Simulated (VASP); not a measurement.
Method: PBEsol GGA, VASP's PBE PAW potentials (set 64) (plane waves; VASP).

The input files of a VASP run:

### INCAR
```
ALGO = Normal
EDIFF = 1E-6
EDIFFG = -0.01
ENCUT = 620
GGA = PS
IBRION = 2
ISIF = 3
ISMEAR = 0
LASPH = T
LATTICE_CONSTRAINTS = .FALSE. .FALSE. .TRUE.
LCHARG = F
LMAXMIX = 4
LREAL = F
LWAVE = F
NELM = 100
NSW = 30
PREC = Accurate
SIGMA = 0.05
SYSTEM = GaN
```

File POSCAR:
```
GaN
1.0
  4.4956187074   0.0000000000   0.0000000000
  0.0000000000   3.1799454243   0.0000000000
  0.0000000000   0.0000000000   3.1799454243
Ga N
2 2
Cart
  0.0000000000   0.0000000000   0.0000000000
  2.2478093537   1.5899727122   1.5899727122
  1.1239046769   0.0000000000   1.5899727122
  3.3717140306   1.5899727122   0.0000000000
```

**KPOINTS**
```
Regular mesh
0
Gamma
5 7 7
0 0 0
```

POTCAR, in this order: Ga_d N (PBE.64 set). Program: vasp_std.

What VASP printed:

**OUTCAR**
```
 ion  position               nearest neighbor table
   1  0.000  0.000  0.000-   3 1.95   4 1.95   3 1.95   4 1.95
   2  0.500  0.500  0.500-   3 1.95   4 1.95   4 1.95   3 1.95
   3  0.250  0.000  0.500-   1 1.95   2 1.95   1 1.95   2 1.95
   4  0.750  0.500  0.000-   1 1.95   2 1.95   2 1.95   1 1.95
  LATTYP: Found a simple tetragonal cell.
 ALAT       =     3.1799454243
 C/A-ratio  =     1.4137408375
 Subroutine PRICEL returns following result:
  LATTYP: Found a body centered tetragonal cell.
 ALAT       =     3.1799454243
 C/A-ratio  =     1.4137408375
 Subroutine GETGRP returns: Found  8 space group operations
The static configuration has the point symmetry D_2d.
The dynamic configuration has the point symmetry D_2d.
 Subroutine INISYM returns: Found  8 space group operations
 Subroutine IBZKPT returns following result:
 Found     30 irreducible k-points:

 Following reciprocal coordinates:
            Coordinates               Weight
  0.000000  0.000000  0.000000      1.000000
  0.200000  0.000000  0.000000      2.000000
  0.400000  0.000000  0.000000      2.000000
  0.000000  0.142857  0.000000      4.000000
  0.200000  0.142857  0.000000      8.000000
  0.400000  0.142857  0.000000      8.000000
  0.000000  0.285714  0.000000      4.000000
  0.200000  0.285714  0.000000      8.000000
  0.400000  0.285714  0.000000      8.000000
  0.000000  0.428571  0.000000      4.000000
  0.200000  0.428571  0.000000      8.000000
  0.400000  0.428571  0.000000      8.000000
  0.000000  0.142857  0.142857      4.000000
  0.200000  0.142857  0.142857      8.000000
  0.400000  0.142857  0.142857      8.000000
  0.000000  0.285714  0.142857      8.000000
  0.200000  0.285714  0.142857     16.000000
  0.400000  0.285714  0.142857     16.000000
  0.000000  0.428571  0.142857      8.000000
...
```

OSZICAR:
```
       N       E                     dE             d eps       ncg     rms          rms(c)
DAV:   1     0.274272759445E+03    0.27427E+03   -0.20618E+04  1472   0.330E+03
DAV:   2     0.574586471094E+01   -0.26853E+03   -0.25991E+03  1442   0.540E+02
DAV:   3    -0.284800730482E+02   -0.34226E+02   -0.33929E+02  1536   0.159E+02
DAV:   4    -0.298598334241E+02   -0.13798E+01   -0.13747E+01  1878   0.343E+01
DAV:   5    -0.298860851751E+02   -0.26252E-01   -0.26232E-01  1476   0.407E+00    0.102E+01
DAV:   6    -0.262174781164E+02    0.36686E+01   -0.13028E+01  2422   0.579E+01    0.305E+00
DAV:   7    -0.262962187674E+02   -0.78741E-01   -0.15854E+00  1368   0.111E+01    0.260E+00
DAV:   8    -0.262762927971E+02    0.19926E-01   -0.32196E-01  2336   0.857E+00    0.103E+00
DAV:   9    -0.262484037416E+02    0.27889E-01   -0.13170E-01  2302   0.627E+00    0.294E-01
DAV:  10    -0.262492846214E+02   -0.88088E-03   -0.67585E-03  1398   0.872E-01    0.138E-01
DAV:  11    -0.262492475499E+02    0.37071E-04   -0.62758E-04  1948   0.497E-01    0.248E-02
DAV:  12    -0.262492439570E+02    0.35929E-05   -0.17633E-04  1886   0.110E-01    0.954E-03
DAV:  13    -0.262492442921E+02   -0.33509E-06   -0.25603E-05  1956   0.105E-01    0.496E-03
DAV:  14    -0.262492442858E+02    0.63092E-08   -0.16389E-06   980   0.341E-02
   1 F= -.26249244E+02 E0= -.26249244E+02  d E =-.262492E+02
       N       E                     dE             d eps       ncg     rms          rms(c)
DAV:   1    -0.262495640859E+02   -0.31979E-03   -0.47174E-03  1920   0.123E+00    0.872E-02
DAV:   2    -0.262495632835E+02    0.80244E-06   -0.60485E-04  1890   0.501E-01    0.419E-02
DAV:   3    -0.262496559096E+02   -0.92626E-04   -0.78810E-05  2404   0.204E-01    0.108E-02
DAV:   4    -0.262497118921E+02   -0.55982E-04   -0.21596E-05  1716   0.516E-02    0.264E-03
DAV:   5    -0.262497192108E+02   -0.73187E-05   -0.15618E-06   936   0.168E-02    0.205E-03
DAV:   6    -0.262497259194E+02   -0.67085E-05   -0.36823E-07   678   0.662E-03    0.921E-04
DAV:   7    -0.262497270547E+02   -0.11353E-05   -0.15839E-07   678   0.745E-03    0.277E-04
DAV:   8    -0.262497269800E+02    0.74689E-07   -0.33504E-08   678   0.288E-03
   2 F= -.26249727E+02 E0= -.26249727E+02  d E =-.482694E-03
```

OUTCAR:
```
------------------------ aborting loop because EDIFF is reached ----------------------------------------
  FORCE on cell =-STRESS in cart. coord.  units (eV):
  Direction    XX          YY          ZZ          XY          YZ          ZX
  --------------------------------------------------------------------------------------
  Total       -0.0176050     -0.0293668     -0.0293233      0.0000000      0.0000000      0.0000000
  in kB       -0.6209273     -1.0357648     -1.0342296      0.0000000      0.0000000      0.0000000
  external PRESSURE =      -0.8969739 kB  Pullay stress =       0.0000000 kB
  volume of cell :       45.43
      direct lattice vectors                 reciprocal lattice vectors
     4.495618707  0.000000000  0.000000000     0.222438793  0.000000000  0.000000000
     0.000000000  3.179945424  0.000000000     0.000000000  0.314470806  0.000000000
     0.000000000  0.000000000  3.177587814     0.000000000  0.000000000  0.314704127
  FREE ENERGIE OF THE ION-ELECTRON SYSTEM (eV)
  ---------------------------------------------------
  free  energy   TOTEN  =       -26.2497269800 eV

  energy  without entropy=      -26.2497269800  energy(sigma->0) =      -26.24972698

 reached required accuracy - stopping structural energy minimisation
```
(Selected blocks of OUTCAR.)

File CONTCAR:
```
GaN
   1.00000000000000
     4.4956187074000002    0.0000000000000000    0.0000000000000000
     0.0000000000000000    3.1799454243000000    0.0000000000000000
     0.0000000000000000    0.0000000000000000    3.1775878144053675
  Ga              N
     2     2
Direct
     1.0000000000000000    0.0000000000000000    1.0000000000000000
     0.5000000000000000    0.5000000000000000    0.5000000000000000
     0.2500000000000000    1.0000000000000000    0.5000000000000000
     0.7500000000000000    0.5000000000000000    0.0000000000000000
```

The compound is GaN in the zinc blende structure, a metastable form; wurtzite is the usual one. This is a bulk cell without vacuum that stands for a (110) film, with the two in-plane lengths held at +0 % strain and only the third free. At zero strain the cubic crystal should keep its second and third lengths equal, so the slight shrinkage of the third, from 3.1799 to 3.1776 Å, is a numerical residue and not an effect of strain. Symmetry was kept, so distortions that lower it aren't found.
